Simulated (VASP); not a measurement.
All values below come from PBE GGA with D4 dispersion, VASP's PBE PAW potentials (set 64) (plane waves; VASP).

The input files of a VASP run:

File KPOINTS:
```
kpoints
0
Gamma
  6 6 6
```

**INCAR**
```
! general
SYSTEM  =  Li2S
PREC    =  Accurate
ENCUT   =  520
LREAL   =  .False.   ! projection in real space or not
LASPH   =  .True.

! electronic loop
EDIFF   =  1E-6   ! SCF stop (eV)
NELM    =  100   ! most electronic steps
ALGO    =  Normal   ! blocked Davidson

! smearing
ISMEAR  =  0   ! Gaussian
SIGMA   =  0.05   ! width (eV)

! functional
GGA     =  PE   ! PBE
IVDW    =  13

! ions
IBRION  =  2
NSW     =  60   ! most ionic steps
ISIF    =  3
EDIFFG  =  -0.02   ! ionic stop

! output
LWAVE   =  .False.
LCHARG  =  .False.
```

**POSCAR**
```
Li2S
1
    0.0000000000     2.8193823647     2.8193823647
    2.8193823647     0.0000000000     2.8193823647
    2.8193823647     2.8193823647    -0.0000000000
Li S
2 1
Direct
  0.2500000000   0.2500000000   0.2500000000
  0.7500000000   0.7500000000   0.7500000000
  0.0000000000   0.0000000000   0.0000000000
```

POTCAR, in this order: Li_sv S (PBE.64 set). Program: vasp_std.

The run wrote:

File OUTCAR:
```
 ion  position               nearest neighbor table
   1  0.250  0.250  0.250-   3 2.44   3 2.44   3 2.44   3 2.44
   2  0.750  0.750  0.750-   3 2.44   3 2.44   3 2.44   3 2.44
   3  0.000  0.000  0.000-   2 2.44   2 2.44   2 2.44   1 2.44   1 2.44   1 2.44   2 2.44   1 2.44
  LATTYP: Found a face centered cubic cell.
 ALAT       =     5.6387647294
 Subroutine PRICEL returns:
 Original cell was already a primitive cell.
 Subroutine GETGRP returns: Found 48 space group operations
The static configuration has the point symmetry O_h .
The dynamic configuration has the point symmetry O_h .
 Subroutine INISYM returns: Found 48 space group operations
 Subroutine IBZKPT returns following result:
 Found     16 irreducible k-points:

 Following reciprocal coordinates:
            Coordinates               Weight
  0.000000  0.000000  0.000000      1.000000
  0.166667  0.000000  0.000000      8.000000
  0.333333  0.000000  0.000000      8.000000
  0.500000  0.000000  0.000000      4.000000
  0.166667  0.166667  0.000000      6.000000
  0.333333  0.166667  0.000000     24.000000
  0.500000  0.166667  0.000000     24.000000
 -0.333333  0.166667  0.000000     24.000000
 -0.166667  0.166667  0.000000     12.000000
  0.333333  0.333333  0.000000      6.000000
  0.500000  0.333333  0.000000     24.000000
 -0.333333  0.333333  0.000000     12.000000
  0.500000  0.500000  0.000000      3.000000
  0.500000  0.333333  0.166667     24.000000
 -0.333333  0.333333  0.166667     24.000000
 -0.333333  0.500000  0.166667     12.000000
   k-points           NKPTS =     16   k-points in BZ     NKDIM =     16   number of bands    NBANDS=     10
   number of dos      NEDOS =    301   number of ions     NIONS =      3
   total plane-waves  NPLWV =  27000
   dimension x,y,z NGX =    30 NGY =   30 NGZ =   30
   dimension x,y,z NGXF=    60 NGYF=   60 NGZF=   60
   ions per type =               2   1
   PREC   = accura    normal or accurate (medium, high low for compatibility)
   ISTART =      0    job   : 0-new  1-cont  2-samecut
   ICHARG =      2    charge: 1-file 2-atom 10-const
   ISPIN  =      1    spin polarized calculation?
   LNONCOLLINEAR =      F non collinear calculations
   LSORBIT =      F    spin-orbit coupling
   INIWAV =      1    electr: 0-lowe 1-rand  2-diag
   ENCUT  =  520.0 eV  38.22 Ry    6.18 a.u.   7.41  7.41  7.41*2*pi/ulx,y,z
   NELM   =    100;   NELMIN=  2; NELMDL= -5     # of ELM steps
   EDIFF  = 0.1E-05   stopping-criterion for ELM
   LREAL  =      F    real-space projection
   NLSPLINE    = F    spline interpolate recip. space projectors
   LMAXMIX     =    2 max onsite mixed and CHGCAR
   VOSKOWN=      0    Vosko Wilk Nusair interpolation
   EDIFFG = -.2E-01   stopping-criterion for IOM
   NSW    =     60    number of steps for IOM
   NBLOCK =      1;   KBLOCK =     60    inner block; outer block
   IBRION =      2    ionic relax: 0-MD 1-quasi-New 2-CG
   NFREE  =      1    steps in history (QN), initial steepest desc. (CG)
   ISIF   =      3    stress and relaxation
   ISYM   =      2    0-nonsym 1-usesym 2-fastsym
   TEIN   =    0.0    initial temperature
   TEBEG  =    0.0;   TEEND  =   0.0 temperature during run
   SMASS  =  -3.00    Nose mass-parameter (am)
   PSTRESS=    0.0 pullay stress
   NELECT =      12.0000    total number of electrons
   EFERMI =   0.00;   METHOD = LEGACY
   ISMEAR =     0;   SIGMA  =   0.05  broadening in eV -4-tet -1-fermi 0-gaus
   IALGO  =     38    algorithm
   LDIAG  =      T    sub-space diagonalisation (order eigenvalues)
   IMIX   =      4    mixing-type and parameters
     AMIX     =   0.40;   BMIX     =  1.00
     AMIX_MAG =   1.60;   BMIX_MAG =  1.00
     AMIN     =   0.10
   GGA     = PE    functional components
   VOSKOWN =     0    Vosko Wilk Nusair interpolation
...
```

**OSZICAR**
```
       N       E                     dE             d eps       ncg     rms          rms(c)
DAV:   1     0.373714743497E+02    0.37371E+02   -0.55892E+03   320   0.118E+03
DAV:   2    -0.661568238117E+01   -0.43987E+02   -0.41458E+02   418   0.187E+02
DAV:   3    -0.119817462493E+02   -0.53661E+01   -0.53471E+01   534   0.567E+01
DAV:   4    -0.122829181698E+02   -0.30117E+00   -0.30099E+00   526   0.136E+01
DAV:   5    -0.122882171768E+02   -0.52990E-02   -0.52988E-02   476   0.177E+00    0.394E+00
DAV:   6    -0.119927719105E+02    0.29545E+00   -0.65035E-01   346   0.370E+00    0.302E+00
DAV:   7    -0.119775954719E+02    0.15176E-01   -0.19666E-01   468   0.222E+00    0.183E+00
DAV:   8    -0.119881207635E+02   -0.10525E-01   -0.31177E-02   422   0.126E+00    0.574E-01
DAV:   9    -0.119874317218E+02    0.68904E-03   -0.22025E-03   414   0.267E-01    0.206E-01
DAV:  10    -0.119880034695E+02   -0.57175E-03   -0.12142E-03   350   0.219E-01    0.111E-01
DAV:  11    -0.119879957458E+02    0.77238E-05   -0.65192E-05   458   0.591E-02    0.262E-02
DAV:  12    -0.119880009185E+02   -0.51728E-05   -0.88748E-06   358   0.217E-02    0.340E-03
DAV:  13    -0.119880006725E+02    0.24607E-06   -0.55734E-07   358   0.578E-03
   1 F= -.12328737E+02 E0= -.12328737E+02  d E =-.123287E+02
```

OUTCAR:
```
------------------------ aborting loop because EDIFF is reached ----------------------------------------
  Edisp (eV):   -0.34074
  FORCE on cell =-STRESS in cart. coord.  units (eV):
  Direction    XX          YY          ZZ          XY          YZ          ZX
  --------------------------------------------------------------------------------------
  Total       0.00237     0.00237     0.00237     0.00000     0.00000    -0.00000
  in kB       0.08460     0.08460     0.08460     0.00000     0.00000    -0.00000
  external pressure =        0.08 kB  Pullay stress =        0.00 kB
  volume of cell :       44.82
      direct lattice vectors                 reciprocal lattice vectors
     0.000000000  2.819382365  2.819382365    -0.177343806  0.177343806  0.177343806
     2.819382365  0.000000000  2.819382365     0.177343806 -0.177343806  0.177343806
     2.819382365  2.819382365  0.000000000     0.177343806  0.177343806 -0.177343806
 POSITION                                       TOTAL-FORCE (eV/Angst)
 -----------------------------------------------------------------------------------
      1.40969      1.40969      1.40969         0.000000      0.000000      0.000000
      4.22907      4.22907      4.22907        -0.000000     -0.000000     -0.000000
      0.00000      0.00000      0.00000        -0.000000      0.000000     -0.000000
 -----------------------------------------------------------------------------------
    total drift:                                0.000000     -0.000000      0.000000
  FREE ENERGIE OF THE ION-ELECTRON SYSTEM (eV)
  ---------------------------------------------------
  free  energy   TOTEN  =       -12.3287369465 eV

  energy  without entropy=      -12.3287369465  energy(sigma->0) =      -12.32873695

 reached required accuracy - stopping structural energy minimisation
```
(Selected blocks of OUTCAR.)

OUTCAR:
```
 val. band max:        1.6603152714   @ k =   0.0000   0.0000   0.0000

 cond. band min:       5.0270062421   @ k =   0.5000   0.5000   0.0000


 Fermi energy:         1.9552584436

 k-point     1 :       0.0000    0.0000    0.0000
  band No.  band energies     occupation
      1     -42.4632      2.00000
      2     -42.4150      2.00000
      3      -9.4469      2.00000
      4       1.6603      2.00000
      5       1.6603      2.00000
      6       1.6603      2.00000
      7       6.0979      0.00000
      8       7.9032      0.00000
      9       7.9032      0.00000
     10       7.9032      0.00000

 k-point     2 :       0.1667    0.0000    0.0000
  band No.  band energies     occupation
      1     -42.4596      2.00000
      2     -42.4179      2.00000
      3      -9.3441      2.00000
      4       0.6770      2.00000
      5       1.5066      2.00000
      6       1.5066      2.00000
      7       6.7537      0.00000
      8       8.2881      0.00000
      9       8.2881      0.00000
     10       8.5560      0.00000

 k-point     3 :       0.3333    0.0000    0.0000
  band No.  band energies     occupation
      1     -42.4503      2.00000
      2     -42.4262      2.00000
      3      -9.1168      2.00000
      4      -0.7310      2.00000
      5       1.2444      2.00000
      6       1.2444      2.00000
      7       7.5529      0.00000
      8       8.4366      0.00000
      9       8.4366      0.00000
     10       9.7472      0.00000

 k-point     4 :       0.5000    0.0000    0.0000
  band No.  band energies     occupation
      1     -42.4380      2.00000
      2     -42.4379      2.00000
      3      -8.9898      2.00000
      4      -1.3144      2.00000
      5       1.1303      2.00000
      6       1.1303      2.00000
      7       7.9226      0.00000
      8       8.2502      0.00000
      9       8.2502      0.00000
     10      10.2292      0.00000

 k-point     5 :       0.1667    0.1667    0.0000
...
```

The compound is Li2S in the antifluorite structure. It was relaxed first. The start is the result of an earlier pass.
